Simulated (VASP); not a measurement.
Level of theory: PBEsol GGA, VASP's PBE PAW potentials (set 64) (plane waves; VASP).

A VASP calculation is set up with these files.

INCAR:
```
! general
SYSTEM    =  P
PREC      =  Accurate
ENCUT     =  400
LREAL     =  .FALSE.
LASPH     =  .TRUE.

! electronic loop
EDIFF     =  1E-8
NELM      =  100
ALGO      =  Normal

! smearing
ISMEAR    =  0
SIGMA     =  0.01

! functional
GGA       =  PS

! ions
IBRION    =  8
NSW       =  1

! output
LWAVE     =  .FALSE.
LCHARG    =  .FALSE.

! other
LEPSILON  =  .TRUE.
```

File KPOINTS:
```
Automatic mesh
0
Gamma
9 12 1
0 0 0
```

File POSCAR:
```
P
1
    4.3979167708     0.0000000000    -0.0000000000
    0.0000000000     3.2968301701     0.0000000000
   -0.0000000000     0.0000000000    18.1334607295
P
4
Direct
  0.5814804774   0.0000000000   0.5582774105
  0.9185195226   0.5000000000   0.5582774105
  0.4185195226   0.0000000000   0.4417225895
  0.0814804774   0.5000000000   0.4417225895
```

POTCAR, in this order: P (PBE.64 set). Program: vasp_std.

Output of the run:

**OSZICAR**
```
...
RMM:   6    -0.284697006383E+01   -0.98253E-03   -0.34902E-04  1700   0.120E-01    0.258E-02
RMM:   7    -0.284747351111E+01   -0.50345E-03   -0.40020E-05  1638   0.408E-02    0.794E-03
RMM:   8    -0.284880906827E+01   -0.13356E-02   -0.84116E-06  1708   0.174E-02    0.194E-03
RMM:   9    -0.284894218410E+01   -0.13312E-03   -0.11729E-06  1741   0.612E-03    0.105E-03
RMM:  10    -0.284891959051E+01    0.22594E-04   -0.61510E-09  1754   0.175E-03    0.403E-04
RMM:  11    -0.284891910861E+01    0.48190E-06   -0.96847E-07  1748   0.638E-04    0.217E-04
RMM:  12    -0.284891439630E+01    0.47123E-05   -0.94353E-07  1677   0.375E-04    0.417E-05
RMM:  13    -0.284891730912E+01   -0.29128E-05   -0.87311E-07  1223   0.211E-04    0.116E-05
RMM:  14    -0.284891924345E+01   -0.19343E-05   -0.35486E-07  1227   0.212E-04    0.255E-05
RMM:  15    -0.284891797431E+01    0.12691E-05   -0.35770E-07   629   0.159E-04    0.139E-05
RMM:  16    -0.284891661806E+01    0.13562E-05   -0.41352E-07   796   0.175E-04    0.743E-06
 Linear response to external field, progress :
  Direction:   3
       N       E                     dE             d eps       ncg     rms          rms(c)
RMM:   1    -0.127168649300E+01   -0.12717E+01   -0.43489E+00  1837   0.560E+00
RMM:   2    -0.133695309649E+01   -0.65267E-01   -0.44052E-02  1596   0.121E+00    0.260E+00
RMM:   3    -0.372273158790E+00    0.96468E+00   -0.41002E+00  2056   0.457E+00    0.616E-01
RMM:   4    -0.282159333952E+00    0.90114E-01   -0.39956E-01  1715   0.159E+00    0.524E-01
RMM:   5    -0.268650991501E+00    0.13508E-01   -0.43644E-02  1558   0.961E-01    0.151E-01
RMM:   6    -0.262917662931E+00    0.57333E-02   -0.13966E-02  1550   0.377E-01    0.136E-01
RMM:   7    -0.262407891565E+00    0.50977E-03   -0.72810E-03  1789   0.231E-01    0.840E-02
RMM:   8    -0.262108025892E+00    0.29987E-03   -0.15823E-03  1563   0.158E-01    0.332E-02
RMM:   9    -0.261993653272E+00    0.11437E-03   -0.77068E-04  1612   0.124E-01    0.153E-02
RMM:  10    -0.261779636745E+00    0.21402E-03    0.35069E-04  1631   0.563E-02    0.902E-03
RMM:  11    -0.261769460104E+00    0.10177E-04   -0.18970E-04  1736   0.538E-02    0.586E-03
RMM:  12    -0.261788310066E+00   -0.18850E-04    0.23571E-04  1682   0.181E-02    0.391E-03
RMM:  13    -0.261812608887E+00   -0.24299E-04   -0.24348E-04  1754   0.145E-02    0.221E-03
RMM:  14    -0.261813665717E+00   -0.10568E-05    0.11548E-04  1718   0.639E-03    0.140E-03
RMM:  15    -0.261801790839E+00    0.11875E-04    0.34685E-05  1655   0.342E-03    0.478E-04
RMM:  16    -0.261784581379E+00    0.17209E-04    0.33977E-05  1771   0.161E-03    0.260E-04
RMM:  17    -0.261781294507E+00    0.32869E-05   -0.11803E-05  1720   0.575E-04    0.156E-04
RMM:  18    -0.261778447151E+00    0.28474E-05   -0.19093E-06  1557   0.371E-04    0.724E-05
RMM:  19    -0.261778997498E+00   -0.55035E-06    0.10002E-06  1324   0.139E-04    0.259E-05
RMM:  20    -0.261779476710E+00   -0.47921E-06    0.30230E-07  1393   0.126E-04    0.164E-05
RMM:  21    -0.261779335088E+00    0.14162E-06   -0.71480E-07   692   0.624E-05    0.855E-06
 Linear response DOF=           3
 Linear response progress:
  Degree of freedom:   1/  3
       N       E                     dE             d eps       ncg     rms          rms(c)
RMM:   1    -0.577532922138E-01   -0.57753E-01   -0.25132E-03  2550   0.171E+00
RMM:   2    -0.500178888790E-01    0.77354E-02   -0.45415E-03  1584   0.463E-01    0.166E-01
RMM:   3    -0.500159927480E-01    0.18961E-05   -0.30918E-04  1689   0.110E-01    0.875E-02
RMM:   4    -0.500494689885E-01   -0.33476E-04   -0.91231E-05  1674   0.522E-02    0.179E-02
RMM:   5    -0.500563119765E-01   -0.68430E-05   -0.32542E-06  1735   0.163E-02    0.558E-03
RMM:   6    -0.500536135501E-01    0.26984E-05   -0.93734E-07  1726   0.494E-03    0.252E-03
RMM:   7    -0.500554070012E-01   -0.17935E-05   -0.47699E-07  1768   0.209E-03    0.605E-04
RMM:   8    -0.500567259331E-01   -0.13189E-05   -0.16437E-07  1748   0.837E-04    0.249E-04
RMM:   9    -0.500570662760E-01   -0.34034E-06    0.50549E-08  1746   0.446E-04    0.130E-04
RMM:  10    -0.500570434186E-01    0.22857E-07    0.24306E-08  1746   0.259E-04    0.452E-05
RMM:  11    -0.500573762882E-01   -0.33287E-06   -0.86857E-08  1740   0.269E-04    0.416E-05
RMM:  12    -0.500575451357E-01   -0.16885E-06    0.93227E-09  1791   0.159E-04    0.180E-05
RMM:  13    -0.500575200079E-01    0.25128E-07   -0.53052E-10  1806   0.872E-05    0.124E-05
RMM:  14    -0.500575369056E-01   -0.16898E-07   -0.45033E-08  1795   0.756E-05    0.739E-06
RMM:  15    -0.500575353613E-01    0.15442E-08   -0.25317E-08  1853   0.602E-05    0.398E-06
 Linear response progress:
  Degree of freedom:   2/  3
       N       E                     dE             d eps       ncg     rms          rms(c)
RMM:   1    -0.453530469363E-01   -0.45353E-01    0.12784E-02  3742   0.160E+00
RMM:   2    -0.423558866667E-01    0.29972E-02   -0.57210E-03  2546   0.385E-01    0.137E-01
RMM:   3    -0.422476220800E-01    0.10826E-03   -0.79882E-04  2672   0.969E-02    0.737E-02
RMM:   4    -0.423863184914E-01   -0.13870E-03   -0.33569E-04  2637   0.604E-02    0.109E-02
RMM:   5    -0.423322690619E-01    0.54049E-04   -0.44923E-05  2718   0.185E-02    0.443E-03
RMM:   6    -0.423196639643E-01    0.12605E-04   -0.14933E-06  2752   0.510E-03    0.302E-03
RMM:   7    -0.423276710457E-01   -0.80071E-05   -0.12837E-06  2704   0.225E-03    0.278E-04
RMM:   8    -0.423262586759E-01    0.14124E-05   -0.53278E-07  2835   0.590E-04    0.137E-04
RMM:   9    -0.423257375303E-01    0.52115E-06   -0.25831E-07  2846   0.215E-04    0.268E-05
RMM:  10    -0.423258078364E-01   -0.70306E-07   -0.99395E-08  2894   0.764E-05    0.114E-05
RMM:  11    -0.423257751240E-01    0.32712E-07   -0.42149E-08  2820   0.374E-05    0.256E-06
RMM:  12    -0.423257847145E-01   -0.95905E-08   -0.19125E-08  2947   0.194E-05    0.104E-06
 Linear response progress:
  Degree of freedom:   3/  3
       N       E                     dE             d eps       ncg     rms          rms(c)
RMM:   1    -0.700975853865E-01   -0.70098E-01    0.59592E-03  2360   0.167E+00
RMM:   2    -0.649913518603E-01    0.51062E-02   -0.40175E-03  1579   0.434E-01    0.155E-01
RMM:   3    -0.649426693418E-01    0.48683E-04   -0.33041E-04  1681   0.126E-01    0.861E-02
RMM:   4    -0.649901669868E-01   -0.47498E-04    0.11196E-05  1687   0.621E-02    0.218E-02
RMM:   5    -0.650076957595E-01   -0.17529E-04    0.11611E-05  1665   0.209E-02    0.620E-03
RMM:   6    -0.650135166336E-01   -0.58209E-05   -0.80173E-06  1737   0.588E-03    0.307E-03
RMM:   7    -0.650187655492E-01   -0.52489E-05   -0.74243E-06  1709   0.236E-03    0.574E-04
RMM:   8    -0.650190494635E-01   -0.28391E-06    0.25567E-08  1774   0.735E-04    0.253E-04
RMM:   9    -0.650196334091E-01   -0.58395E-06    0.84642E-07  1734   0.444E-04    0.963E-05
RMM:  10    -0.650205465631E-01   -0.91315E-06    0.30384E-08  1762   0.336E-04    0.706E-05
RMM:  11    -0.650215800885E-01   -0.10335E-05   -0.36225E-07  1751   0.394E-04    0.391E-05
RMM:  12    -0.650218242879E-01   -0.24420E-06    0.22839E-07  1790   0.179E-04    0.201E-05
RMM:  13    -0.650218579174E-01   -0.33630E-07    0.12961E-07  1809   0.950E-05    0.115E-05
RMM:  14    -0.650218423665E-01    0.15551E-07   -0.26666E-08  1820   0.735E-05    0.703E-06
RMM:  15    -0.650218633537E-01   -0.20987E-07   -0.31640E-08  1826   0.480E-05    0.474E-06
RMM:  16    -0.650218846234E-01   -0.21270E-07   -0.25152E-08  1836   0.435E-05    0.248E-06
RMM:  17    -0.650218840300E-01    0.59339E-09   -0.10077E-08  1609   0.221E-05    0.104E-06
 Linear response finished
```

File OUTCAR:
```
------------------------ aborting loop because EDIFF is reached ----------------------------------------

 HEAD OF MICROSCOPIC STATIC DIELECTRIC TENSOR (INDEPENDENT PARTICLE, excluding Hartree and local field effects)
 ------------------------------------------------------
           8.460035     0.000000     0.000000
           0.000000     4.964802     0.000000
           0.000000     0.000000     2.841842
 ------------------------------------------------------

 MACROSCOPIC STATIC DIELECTRIC TENSOR (including local field effects in DFT)
 ------------------------------------------------------
           7.994952     0.000000     0.000000
           0.000000     4.666279     0.000000
          -0.000000     0.000000     1.338713
 ------------------------------------------------------

 PIEZOELECTRIC TENSOR (including local field effects)  for field in x, y, z        (e  Angst)
          XX          YY          ZZ          XY          YZ          ZX
  --------------------------------------------------------------------------------
  x     0.00000     0.00000     0.00000     0.00000     0.00000     0.00000
  y     0.00000     0.00000     0.00000     0.00000     0.00000     0.00000
  z     0.00000     0.00000     0.00000     0.00000     0.00000     0.00000

 PIEZOELECTRIC TENSOR (including local field effects)  for field in x, y, z        (C/m^2)
          XX          YY          ZZ          XY          YZ          ZX
  --------------------------------------------------------------------------------
  x     0.00000     0.00000     0.00000     0.00000     0.00000     0.00000
  y     0.00000     0.00000     0.00000     0.00000     0.00000     0.00000
  z     0.00000     0.00000     0.00000     0.00000     0.00000     0.00000

 BORN EFFECTIVE CHARGES (including local field effects) (in |e|, cummulative output)
 ---------------------------------------------------------------------------------
 ion    1
    1     0.00000     0.00000    -1.01782
    2     0.00000    -0.00000     0.00000
    3    -0.01844     0.00000     0.00000
 ion    2
    1     0.00000     0.00000     1.01782
    2     0.00000    -0.00000     0.00000
    3     0.01844     0.00000     0.00000
 ion    3
    1     0.00000     0.00000    -1.01782
    2     0.00000    -0.00000     0.00000
    3    -0.01844     0.00000     0.00000
 ion    4
    1     0.00000     0.00000     1.01782
    2     0.00000    -0.00000     0.00000
    3     0.01844     0.00000     0.00000

   1 f  =   13.870990 THz    87.154002 2PiTHz  462.686430 cm-1    57.365780 meV
             X         Y         Z           dx          dy          dz
      2.557303  0.000000 10.123501    -0.500000    0.000000   -0.000054
      4.039572  1.648415 10.123501     0.500000   -0.000000   -0.000054
      1.840614  0.000000  8.009959    -0.500000    0.000000   -0.000054
      0.358344  1.648415  8.009959     0.500000   -0.000000   -0.000054

   2 f  =   13.593602 THz    85.411119 2PiTHz  453.433747 cm-1    56.218594 meV
             X         Y         Z           dx          dy          dz
      2.557303  0.000000 10.123501     0.443222   -0.000000    0.231418
      4.039572  1.648415 10.123501    -0.443222    0.000000    0.231418
      1.840614  0.000000  8.009959    -0.443222    0.000000   -0.231418
      0.358344  1.648415  8.009959     0.443222   -0.000000   -0.231418

   3 f  =   12.995416 THz    81.652605 2PiTHz  433.480409 cm-1    53.744697 meV
             X         Y         Z           dx          dy          dz
      2.557303  0.000000 10.123501     0.004493    0.000000   -0.499980
      4.039572  1.648415 10.123501     0.004493   -0.000000    0.499980
      1.840614  0.000000  8.009959    -0.004493   -0.000000    0.499980
      0.358344  1.648415  8.009959    -0.004493    0.000000   -0.499980

   4 f  =   12.793112 THz    80.381494 2PiTHz  426.732285 cm-1    52.908036 meV
             X         Y         Z           dx          dy          dz
      2.557303  0.000000 10.123501     0.000000   -0.500000   -0.000000
      4.039572  1.648415 10.123501    -0.000000    0.500000    0.000000
      1.840614  0.000000  8.009959     0.000000    0.500000    0.000000
      0.358344  1.648415  8.009959    -0.000000   -0.500000   -0.000000

   5 f  =   12.726670 THz    79.964026 2PiTHz  424.516017 cm-1    52.633254 meV
             X         Y         Z           dx          dy          dz
      2.557303  0.000000 10.123501     0.000000    0.500000   -0.000000
      4.039572  1.648415 10.123501    -0.000000   -0.500000    0.000000
      1.840614  0.000000  8.009959     0.000000    0.500000    0.000000
      0.358344  1.648415  8.009959    -0.000000   -0.500000   -0.000000

   6 f  =   10.987393 THz    69.035825 2PiTHz  366.499975 cm-1    45.440185 meV
             X         Y         Z           dx          dy          dz
      2.557303  0.000000 10.123501     0.231418   -0.000000   -0.443222
      4.039572  1.648415 10.123501    -0.231418    0.000000   -0.443222
      1.840614  0.000000  8.009959    -0.231418    0.000000    0.443222
      0.358344  1.648415  8.009959     0.231418   -0.000000    0.443222

   7 f  =    6.708176 THz    42.148714 2PiTHz  223.760671 cm-1    27.742775 meV
             X         Y         Z           dx          dy          dz
      2.557303  0.000000 10.123501     0.499980    0.000000    0.004493
      4.039572  1.648415 10.123501     0.499980    0.000000   -0.004493
      1.840614  0.000000  8.009959    -0.499980   -0.000000   -0.004493
      0.358344  1.648415  8.009959    -0.499980   -0.000000    0.004493

   8 f  =    5.656425 THz    35.540366 2PiTHz  188.678025 cm-1    23.393083 meV
             X         Y         Z           dx          dy          dz
      2.557303  0.000000 10.123501    -0.000000    0.500000    0.000000
      4.039572  1.648415 10.123501    -0.000000    0.500000   -0.000000
      1.840614  0.000000  8.009959     0.000000   -0.500000    0.000000
      0.358344  1.648415  8.009959     0.000000   -0.500000   -0.000000

   9 f  =    3.315838 THz    20.834022 2PiTHz  110.604436 cm-1    13.713196 meV
             X         Y         Z           dx          dy          dz
      2.557303  0.000000 10.123501     0.003594    0.000000   -0.499987
      4.039572  1.648415 10.123501     0.003594    0.000000    0.499987
      1.840614  0.000000  8.009959     0.003594    0.000000   -0.499987
...
```
(Selected blocks of OUTCAR.)

The cell holds a wide vacuum, so values per volume refer to the whole cell. The dielectric response may not be converged in the k-mesh; for small gaps it tends to come out too large. Tensors are in the Cartesian frame of the cell as typed.

The cell is a sheet with vacuum, built from a generated structure.
